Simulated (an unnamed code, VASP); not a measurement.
**BaH2: VASP beside the unnamed code**

Wanted: the spread between two codes on one cell, functional and k mesh. The cell is generated by rule, not measured, and may not be a known phase. The cell comes out of the VASP series on this material, whose earlier steps may have relaxed, scaled or displaced it; both programs get it as it stands.

Program: the unnamed code. Level of theory: plane waves, with VASP 6.6.1 beside it; band structure at HSE06. Results are calculated unless marked as measured.

The structure was built from a prototype and need not be the compound's stable phase.

### 1. The starting structure

The structure is trigonal, space group P-3m1 (No. 164). The conventional cell has a = 3.889 Å, b = 3.889 Å, c = 6.075 Å, α = 90.00°, β = 90.00°, γ = 120.00°. Nearest to Ba lie 6 H at 2.53 Å. Nearest to H lie 3 Ba at 2.53 Å. Farther neighbours are not listed.

Coordinates:

```cif
data_structure
_symmetry_space_group_name_H-M 'P 1'
_symmetry_Int_Tables_number 1
_cell_length_a 3.8891
_cell_length_b 3.8891
_cell_length_c 6.0754
_cell_angle_alpha 90.000
_cell_angle_beta 90.000
_cell_angle_gamma 120.000
_cell_volume 79.58
loop_
_atom_site_label
_atom_site_type_symbol
_atom_site_fract_x
_atom_site_fract_y
_atom_site_fract_z
_atom_site_occupancy
Ba1 Ba 0.00000 0.00000 0.00000 1
H2 H 0.33333 0.66667 0.19337 1
H3 H 0.66667 0.33333 0.80663 1
```

### 2. VASP: band structure, HSE06

Levels along a path test the potential and the projectors away from the mesh points.

Lines of VASP's logs that name or quote its potential files are left out.

INCAR reads:

```
SYSTEM = BaH2
PREC = Accurate
ENCUT = 400
EDIFF = 1E-06
NELM = 100
ISMEAR = 0
SIGMA = 0.02
LREAL = .FALSE.
ALGO = Normal
LHFCALC = .TRUE.
AEXX = 0.25
GGA = PE
HFSCREEN = 0.2
LASPH = .TRUE.
NBANDS = 12
PRECFOCK = Fast
LORBIT = 11
LWAVE = .FALSE.
LCHARG = .FALSE.
KPAR = 4
ISIF = 2
```

POSCAR reads:

```
BaH2
1.0
    3.8890879980      0.0000000000      0.0000000000
   -1.9445439990      3.3680490030      0.0000000000
    0.0000000000      0.0000000000      6.0754300000
Ba H
1 2
Direct
    0.0000000000      0.0000000000      0.0000000000
    0.3333333330      0.6666666670      0.1933749905
    0.6666666670      0.3333333330      0.8066250095
```

KPOINTS reads:

```
Automatic mesh
0
Gamma
4 4 4
0 0 0
```

KPOINTS_OPT reads:

```
Line mode
8
Line-mode
Reciprocal
  0.00000000   0.00000000   0.00000000 GAMMA
  0.50000000   0.00000000   0.00000000 M

  0.50000000   0.00000000   0.00000000 M
  0.33333333   0.33333333   0.00000000 K

  0.33333333   0.33333333   0.00000000 K
  0.00000000   0.00000000   0.00000000 GAMMA

  0.00000000   0.00000000   0.00000000 GAMMA
  0.00000000   0.00000000   0.50000000 A

  0.00000000   0.00000000   0.50000000 A
  0.50000000   0.00000000   0.50000000 L

  0.50000000   0.00000000   0.50000000 L
  0.33333333   0.33333333   0.50000000 H

  0.33333333   0.33333333   0.50000000 H
  0.00000000   0.00000000   0.50000000 A

  0.50000000   0.00000000   0.50000000 L
  0.50000000   0.00000000   0.00000000 M

  0.33333333   0.33333333   0.00000000 K
  0.33333333   0.33333333   0.50000000 H
```

PAW data sets: Ba_sv and H (PBE family, release 64).

Started as:

```bash
mpirun -np 4 vasp_std
```

Numbers of over 12 decimals in the logs are rounded to 6 here.

What it wrote:

```text
[banner, memory and clock lines left out]
running    4 mpi-ranks, on    1 nodes
 distrk:  each k-point on    1 cores,    4 groups
 distr:  one band on    1 cores,    1 groups

 POSCAR found type information on POSCAR BaH
 POSCAR found :  2 types and       3 ions
 LDA part: xc-table for (Slater+PW92), standard interpolation
 found WAVECAR, reading the header
 POSCAR, INCAR and KPOINTS ok, starting setup
 FFT: planning ... GRIDC
 FFT: planning ... GRID_SOFT
 FFT: planning ... GRID
 reading WAVECAR
 the WAVECAR file was read successfully
 initial charge from wavefunction
 entering main loop
       N       E                     dE             d eps       ncg     rms          rms(c)
DAV:   1    -0.102545293513E+02   -0.10255E+02   -0.17985E-01   340   0.293E+00    0.233E-01
DAV:   2    -0.102572782381E+02   -0.27489E-02   -0.14333E-02   412   0.601E-01    0.274E-01
DAV:   3    -0.102569802726E+02    0.29797E-03   -0.48243E-04   372   0.143E-01    0.172E-01
DAV:   4    -0.102568823215E+02    0.97951E-04   -0.26492E-04   360   0.890E-02    0.101E-01
DAV:   5    -0.102568820351E+02    0.28645E-06   -0.88273E-05   404   0.483E-02    0.577E-02
DAV:   6    -0.102568882391E+02   -0.62040E-05   -0.15735E-05   392   0.207E-02    0.338E-02
DAV:   7    -0.102568912574E+02   -0.30183E-05   -0.23126E-06   396   0.876E-03    0.200E-02
DAV:   8    -0.102568926426E+02   -0.13852E-05   -0.36527E-07   296   0.399E-03    0.120E-02
DAV:   9    -0.102568933154E+02   -0.67276E-06   -0.11415E-07   208   0.250E-03
   1 F= -.10256893E+02 E0= -.10256893E+02  d E =-.229072E-34
 Start KPOINTS_OPT (optional k-point list driver)
k-point batch [1-13\72]
       N       E                     dE             ncg
DAV:   1    -0.111205278055E+04   -0.42786E+04      312
DAV:   2    -0.197692222104E+04   -0.86487E+03      380
DAV:   3    -0.205735823407E+04   -0.80436E+02      384
DAV:   4    -0.205971145410E+04   -0.23532E+01      456
DAV:   5    -0.205976089165E+04   -0.49438E-01      428
DAV:   6    -0.205976194585E+04   -0.10542E-02      480
DAV:   7    -0.205976196306E+04   -0.17217E-04      444
DAV:   8    -0.205976196318E+04   -0.11853E-06      280
[...]
k-point batch [66-72\72]
       N       E                     dE             ncg
DAV:   1     0.149296105104E+04   -0.32965E+04      168
DAV:   2     0.108491187092E+04   -0.40805E+03      196
DAV:   3     0.105039967159E+04   -0.34512E+02      216
DAV:   4     0.104943249974E+04   -0.96717E+00      228
DAV:   5     0.104940214378E+04   -0.30356E-01      260
DAV:   6     0.104940154497E+04   -0.59881E-03      260
DAV:   7     0.104940154071E+04   -0.42612E-05      240
DAV:   8     0.104940154067E+04   -0.35603E-07      180
```

OUTCAR, selected parts (step 2):

```text
ion  position               nearest neighbor table
   1  0.000  0.000  0.000-   2 2.53   3 2.53   2 2.53   3 2.53   3 2.53   2 2.53
   2  0.333  0.667  0.193-   1 2.53   1 2.53   1 2.53
   3  0.667  0.333  0.807-   1 2.53   1 2.53   1 2.53

  LATTYP: Found a hexagonal cell.
 ALAT       =     3.8890879980
 C/A-ratio  =     1.5621734461

 Subroutine GETGRP returns: Found 12 space group operations
 (whereof 12 operations were pure point group operations)

The static configuration has the point symmetry D_3d.

 Found     13 irreducible k-points:

   k-points           NKPTS =     13   k-points in BZ     NKDIM =     64   number of bands    NBANDS=     12

   dimension x,y,z NGX =    28 NGY =   28 NGZ =   40
   dimension x,y,z NGXF=    56 NGYF=   56 NGZF=   80

   ENCUT  =  400.0 eV  29.40 Ry    5.42 a.u.   6.34  6.34  9.91*2*pi/ulx,y,z

   NELECT =      12.0000    total number of electrons

 k-points in reciprocal lattice and weights: Automatic mesh
   0.00000000  0.00000000  0.00000000       0.016
   0.25000000 -0.00000000  0.00000000       0.094
   0.50000000 -0.00000000  0.00000000       0.047
   0.25000000  0.25000000  0.00000000       0.094
   0.00000000  0.00000000  0.25000000       0.031
   0.25000000 -0.00000000  0.25000000       0.094
   0.00000000  0.25000000  0.25000000       0.094
   0.50000000 -0.00000000  0.25000000       0.094
   0.25000000  0.25000000  0.25000000       0.188
   0.00000000  0.00000000  0.50000000       0.016
   0.25000000 -0.00000000  0.50000000       0.094
   0.50000000 -0.00000000  0.50000000       0.047
   0.25000000  0.25000000  0.50000000       0.094

  exchange ACFDT corr.  =         0.00000000  see jH, gK, PRB 81, 115126

 average (electrostatic) potential at core
       1 -36.2513       2 -30.4099       3 -30.4099

 E-fermi :  -1.4447

 k-point     1 :       0.0000    0.0000    0.0000
  band No.  band energies     occupation
    ...
      2     -14.5252      2.00000
      3     -13.7301      2.00000
      4     -13.7301      2.00000
      5      -4.7698      2.00000
      6      -1.8517      2.00000
      7       1.3817      0.00000
      8       3.4417      0.00000
      9       3.4417      0.00000
     10       6.2604      0.00000
     11       6.2604      0.00000
    ...

 k-point     2 :       0.2500   -0.0000    0.0000
  band No.  band energies     occupation
    ...
      2     -14.5189      2.00000
      3     -14.3631      2.00000
      4     -13.8797      2.00000
      5      -3.7078      2.00000
      6      -2.7288      2.00000
      7       2.1329      0.00000
      8       2.7156      0.00000
      9       4.9224      0.00000
     10       5.6482      0.00000
     11       5.6797      0.00000
    ...

 k-point     3 :       0.5000   -0.0000    0.0000
  band No.  band energies     occupation
    ...
      2     -15.1747      2.00000
      3     -14.2005      2.00000
      4     -14.0226      2.00000
      5      -4.1082      2.00000
      6      -1.7433      2.00000
      7       1.3068      0.00000
      8       3.3184      0.00000
      9       5.0192      0.00000
     10       5.6237      0.00000
     11       7.4161      0.00000
    ...

  Total        3.6384906      3.6384906     -0.0775506      0.0000000      0.0000000     -0.0000000
  in kB       73.2535445     73.2535445     -1.5613222      0.0000000      0.0000000     -0.0000000
  external PRESSURE =      48.3152556 kB  Pullay stress =       0.0000000 kB

  energy-cutoff  :      400.00
  volume of cell :       79.58
      direct lattice vectors                 reciprocal lattice vectors
     3.889087998  0.000000000  0.000000000     0.257129692  0.148453897  0.000000000
    -1.944543999  3.368049003  0.000000000     0.000000000  0.296907794  0.000000000
     0.000000000  0.000000000  6.075430000     0.000000000  0.000000000  0.164597403

 POSITION                                       TOTAL-FORCE (eV/Angst)
 -----------------------------------------------------------------------------------
      0.00000      0.00000      0.00000        -0.000000      0.000000      0.000000
     -0.00000      2.24537      1.17484         0.000000     -0.000000      0.046585
      1.94454      1.12268      4.90059        -0.000000      0.000000     -0.046585
 -----------------------------------------------------------------------------------
    total drift:                               -0.000000     -0.000000     -0.000000

  FREE ENERGIE OF THE ION-ELECTRON SYSTEM (eV)
  ---------------------------------------------------
  free  energy   TOTEN  =       -10.2568933154 eV

  energy  without entropy=      -10.2568933154  energy(sigma->0) =      -10.25689332

 total charge
# of ion       s       p       d       tot
------------------------------------------
    1        2.029   5.628   0.284   7.941
    2        0.545   0.001   0.000   0.547
    3        0.545   0.001   0.000   0.547
--------------------------------------------------
tot          3.120   5.630   0.284   9.034

[... 3 further parts left out ...]
```

The k-mesh is coarse for exact exchange; levels may shift by about 0.1 eV on a finer one. Harder data sets than Ba_sv exist (the GW ones), and pressures, volumes and forces can shift noticeably with them. The PAW data sets were made with PBE, which is usual practice but a small mismatch for other functionals.

(Continued in part 2 of 2.)

[Lines on the potential files, build, host, timing and source positions are cut from VASP's logs without a mark.]

[Logs are printed without paths, hosts, clocks, repeated set-up lines and the standing remarks that a program may print on its own settings, such as how far it seeks lower states.]

[Hosts, paths, dates, database ids (printed as entryN), source tags and the programs' standing remarks are cut or masked in the printed files.]
